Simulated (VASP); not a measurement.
These are LDA (Ceperley-Alder, Perdew-Zunger), VASP's LDA PAW potentials (set 64) (plane waves; VASP) values and carry that method's errors.

A VASP calculation is set up with these files.

INCAR:
```
SYSTEM = BeCl2
PREC = Accurate
ENCUT = 400
EDIFF = 1E-6
NELM = 100
ALGO = Normal
LREAL = .FALSE.
LASPH = .TRUE.
ISMEAR = 0
SIGMA = 0.05
LWAVE = .FALSE.
LCHARG = .FALSE.
IBRION = 2
ISIF = 3
NSW = 60
EDIFFG = -0.02
```

File POSCAR:
```
BeCl2
1
   -2.5380683494     4.7306968240     2.5473757057
    2.5380683494    -4.7306968240     2.5473757057
    2.5380683494     4.7306968240    -2.5473757057
Be Cl
2 4
Direct
  0.2500000000   0.2500000000   0.0000000000
  0.7500000000   0.7500000000   0.0000000000
  0.6156261329   0.2846826279   0.9003087608
  0.3843738671   0.7153173721   0.0996912392
  0.8843738671   0.7846826279   0.6690564950
  0.1156261329   0.2153173721   0.3309435050
```

File KPOINTS:
```
Automatic mesh
0
Gamma
6 6 6
0 0 0
```

POTCAR, in this order: Be Cl (LDA.64 set). Program: vasp_std.

Q: Estimate the energy per atom (σ→0).

A: 
The energy per atom (σ→0) comes out as -4.328 eV/atom.

OSZICAR:
```
...
DAV:   6    -0.259674285439E+02    0.39206E-06   -0.18580E-06  1408   0.975E-03
   6 F= -.25967429E+02 E0= -.25967429E+02  d E =-.258422E-03
       N       E                     dE             d eps       ncg     rms          rms(c)
DAV:   1    -0.259674349767E+02   -0.60408E-05   -0.13538E-03  1864   0.212E-01    0.342E-02
DAV:   2    -0.259674353744E+02   -0.39769E-06   -0.64788E-05  2156   0.587E-02    0.110E-02
DAV:   3    -0.259674335674E+02    0.18070E-05   -0.16526E-06  1392   0.990E-03    0.714E-03
DAV:   4    -0.259674328365E+02    0.73096E-06   -0.30251E-06  1556   0.108E-02
   7 F= -.25967433E+02 E0= -.25967433E+02  d E =-.262715E-03
```

The structure comes from a computed database's BeCl2 entry (Ibam). This run relaxes it. Symmetry was kept, so distortions that lower it aren't found. The start is the result of an earlier pass.
